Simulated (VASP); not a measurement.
These are PBE GGA, VASP's PBE PAW potentials (set 64) (plane waves; VASP) values and carry that method's errors.

A VASP calculation is set up with these files.

### POSCAR
```
ZrB2
1
    1.5752928508    -2.7284877220    -0.0000000000
    1.5752928508     2.7284877220     0.0000000000
    0.0000000000     0.0000000000     3.5194199169
Zr B
1 2
Direct
  0.0000000000   0.0000000000   0.0000000000
  0.3333330000   0.6666670000   0.5000000000
  0.6666670000   0.3333330000   0.5000000000
```

INCAR:
```
! general
SYSTEM  = ZrB2
PREC    = Accurate
ENCUT   = 620
LREAL   = .FALSE.
LASPH   = .TRUE.

! electronic loop
EDIFF   = 1E-6
NELM    = 100
ALGO    = Normal
LMAXMIX = 4

! smearing
ISMEAR  = 1
SIGMA   = 0.1

! functional
GGA     = PE

! ions
IBRION  = 2
NSW     = 40
ISIF    = 3
EDIFFG  = -0.02
PSTRESS = 50

! output
LWAVE   = .FALSE.
LCHARG  = .FALSE.
```

File KPOINTS:
```
Automatic mesh
0
Gamma
11 11 9
```

POTCAR, in this order: Zr_sv B (PBE.64 set). Program: vasp_std.

Predict the energy per atom (σ→0, without the PV term) and band gap (on the k-mesh).

* **energy per atom (σ→0)**: -8.325 eV/atom
* **band gap (on the k-mesh)**: none (metal, semimetal or under 0.01 eV)

OSZICAR:
```
...
DAV:   6    -0.250110764508E+02    0.26757E+01   -0.77325E+00  2535   0.201E+01    0.915E+00
DAV:   7    -0.249758482500E+02    0.35228E-01   -0.94704E-01  3164   0.642E+00    0.317E+00
DAV:   8    -0.249774885343E+02   -0.16403E-02   -0.10918E-01  2488   0.310E+00    0.823E-01
DAV:   9    -0.249743283113E+02    0.31602E-02   -0.18903E-02  2578   0.115E+00    0.154E-01
DAV:  10    -0.249742762814E+02    0.52030E-04   -0.97407E-04  2697   0.293E-01    0.453E-02
DAV:  11    -0.249742889121E+02   -0.12631E-04   -0.33362E-05  2805   0.693E-02    0.143E-02
DAV:  12    -0.249742888487E+02    0.63404E-07   -0.21584E-06  2080   0.159E-02
   1 F= -.24030133E+02 E0= -.24030154E+02  d E =-.240301E+02
```

The compound is ZrB2 in the AlB2 type structure. It was relaxed first under an external pressure of 5 GPa. With PSTRESS set, F and E0 in the last line of OSZICAR include the PV term, which the DAV lines and the energy per atom leave out.
